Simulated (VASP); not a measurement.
Input for VASP

**KPOINTS**
```
Automatic mesh
0
Gamma
2 2 2
0 0 0
```

File POSCAR:
```
Pd
1
    0.0000000000     1.9450000000     1.9450000000
    1.9450000000     0.0000000000     1.9450000000
    1.9450000000     1.9450000000     0.0000000000
Pd
1
Direct
  0.0000000000   0.0000000000   0.0000000000
```

### INCAR
```
SYSTEM = Pd
PREC = Accurate
ENCUT = 400
EDIFF = 1E-6
NELM = 25
ALGO = VeryFast
LREAL = .FALSE.
LASPH = .TRUE.
ISMEAR = 1
SIGMA = 0.1
GGA = PE
LMAXMIX = 4
LWAVE = .FALSE.
LCHARG = .FALSE.
ISIF = 2
HFSCREEN = 0.2
AEXX = 0.25
LHFCALC = .TRUE.
PRECFOCK = Fast
ISYM = 3
```

POTCAR, in this order: Pd (PBE.64 set). Program: vasp_std.

What VASP printed:

### standard output
```
 POSCAR found type information on POSCAR Pd
 POSCAR found :  1 types and       1 ions
 Reading from existing POTCAR
 Reading from existing POTCAR
 LDA part: xc-table for (Slater+PW92), standard interpolation
 POSCAR, INCAR and KPOINTS ok, starting setup
 WAVECAR not read
 entering main loop
       N       E                     dE             d eps       ncg     rms          rms(c)
RMM:   1    -0.817540281188E+03   -0.81754E+03   -0.26954E+03    27   0.659E+02
RMM:   2    -0.896005305314E+03   -0.78465E+02   -0.72141E+02    27   0.190E+02
RMM:   3    -0.909562000990E+03   -0.13557E+02   -0.11833E+02    27   0.678E+01
RMM:   4    -0.909312354914E+03    0.24965E+00   -0.64610E+00    27   0.225E+01
RMM:   5    -0.908691447318E+03    0.62091E+00   -0.22040E+00    27   0.107E+01
RMM:   6    -0.908726691492E+03   -0.35244E-01   -0.11867E+00    27   0.621E+00
RMM:   7    -0.908702900131E+03    0.23791E-01   -0.10613E+00    27   0.476E+00
RMM:   8    -0.908720934051E+03   -0.18034E-01   -0.10322E+00    27   0.390E+00
RMM:   9    -0.908716094375E+03    0.48397E-02   -0.95094E-01    73   0.362E+00
RMM:  10    -0.908724561695E+03   -0.84673E-02   -0.95542E-01    73   0.335E+00
RMM:  11    -0.908727096283E+03   -0.25346E-02   -0.95434E-01    82   0.326E+00
RMM:  12    -0.908727304238E+03   -0.20796E-03   -0.95429E-01    82   0.322E+00    0.226E+01
RMM:  13     0.339213859601E+02    0.94265E+03   -0.30215E+01   107   0.587E+01    0.183E+01
RMM:  14     0.327565153354E+02   -0.11649E+01   -0.11329E+01   105   0.344E+01    0.789E+00
RMM:  15     0.357716894594E+02    0.30152E+01   -0.37615E+00    94   0.201E+01    0.474E+00
RMM:  16     0.341861134026E+02   -0.15856E+01   -0.13381E+00    87   0.116E+01    0.567E+00
RMM:  17     0.355491092090E+02    0.13630E+01   -0.26745E+00    88   0.159E+01    0.511E+00
RMM:  18     0.341850038647E+02   -0.13641E+01   -0.16219E+00    87   0.129E+01    0.534E+00
RMM:  19     0.355390809216E+02    0.13541E+01   -0.26059E+00    87   0.156E+01    0.518E+00
RMM:  20     0.341839457978E+02   -0.13551E+01   -0.16626E+00    87   0.131E+01    0.524E+00
RMM:  21     0.355345146930E+02    0.13506E+01   -0.25840E+00    87   0.156E+01    0.520E+00
RMM:  22     0.341833009143E+02   -0.13512E+01   -0.16634E+00    87   0.131E+01    0.523E+00
RMM:  23     0.355364029439E+02    0.13531E+01   -0.25874E+00    87   0.156E+01    0.521E+00
RMM:  24     0.341831719275E+02   -0.13532E+01   -0.16661E+00    87   0.131E+01    0.522E+00
RMM:  25     0.355364862633E+02    0.13533E+01   -0.25884E+00    87   0.156E+01

 -----------------------------------------------------------------------------
|                                                                             |
|           W    W    AA    RRRRR   N    N  II  N    N   GGGG   !!!           |
|           W    W   A  A   R    R  NN   N  II  NN   N  G    G  !!!           |
|           W    W  A    A  R    R  N N  N  II  N N  N  G       !!!           |
|           W WW W  AAAAAA  RRRRR   N  N N  II  N  N N  G  GGG   !            |
|           WW  WW  A    A  R   R   N   NN  II  N   NN  G    G                |
|           W    W  A    A  R    R  N    N  II  N    N   GGGG   !!!           |
|                                                                             |
|     The electronic self-consistency was not achieved in the given           |
|     number of steps (NELM). The forces and other quantities evaluated       |
|     might not be reliable so examine the results carefully. If you find     |
|     spurious results, we suggest increasing NELM, if you were close to      |
|     convergence or switching to a different ALGO or adjusting the           |
|     density mixing parameters otherwise.                                    |
|                                                                             |
 -----------------------------------------------------------------------------

   1 F= 0.35536486E+02 E0= 0.35539848E+02  d E =-.100842E-01
```

File OUTCAR:
```
------------------------ aborting loop EDIFF was not reached (unconverged)  ----------------------------
  FORCE on cell =-STRESS in cart. coord.  units (eV):
  Direction    XX          YY          ZZ          XY          YZ          ZX
  --------------------------------------------------------------------------------------
  Total      -37.7614991    -37.7614991    -37.7614991      0.0000000      0.0000000     -0.0000000
  in kB    -4111.2226469  -4111.2226469  -4111.2226469      0.0000000      0.0000000     -0.0000000
  external PRESSURE =   -4111.2226469 kB  Pullay stress =       0.0000000 kB
  volume of cell :       14.72
      direct lattice vectors                 reciprocal lattice vectors
     0.000000000  1.945000000  1.945000000    -0.257069409  0.257069409  0.257069409
     1.945000000  0.000000000  1.945000000     0.257069409 -0.257069409  0.257069409
     1.945000000  1.945000000  0.000000000     0.257069409  0.257069409 -0.257069409
 POSITION                                       TOTAL-FORCE (eV/Angst)
 -----------------------------------------------------------------------------------
      0.00000      0.00000      0.00000         0.000000      0.000000     -0.000000
 -----------------------------------------------------------------------------------
    total drift:                               -0.052050     -0.055139     -0.057909
  FREE ENERGIE OF THE ION-ELECTRON SYSTEM (eV)
  ---------------------------------------------------
  free  energy   TOTEN  =        35.5364862633 eV

  energy  without entropy=       35.5465704366  energy(sigma->0) =       35.53984765

  exchange ACFDT corr.  =        -0.15328860  see jH, gK, PRB 81, 115126
```
(Selected blocks of OUTCAR.)

**Question.** Read input and log: which fault does this run have?
A. LSORBIT needs the non-collinear program vasp_ncl
B. a hybrid functional was run with ALGO = VeryFast
C. the mesh has unequal divisions along equivalent axes and breaks the lattice's symmetry
D. POTIM is too large for the ionic optimiser

**Answer.** B, a hybrid functional was run with ALGO = VeryFast. Convergence was not reached. Against the sound run, the energy per atom (σ→0) rises by 38.718 eV/atom; the pressure falls by 490.01 GPa.

To mend it, set ALGO = Normal and raise NELM to 100: the mended run needs 31 electronic steps, more than the 25 allowed here.

The mended run (HSE06 screened hybrid, plane waves, VASP's PBE PAW potentials (set 64)) converges, and its OSZICAR ends with
```
   1 F= -.31807971E+01 E0= -.31778074E+01  d E =-.896924E-02
```

The compound is Pd in the fcc structure. The cell was not relaxed at this level. The 2 × 2 × 2 mesh is far too coarse for a metal, so the mended run's energy is converged in the electronic steps but not in k-points.
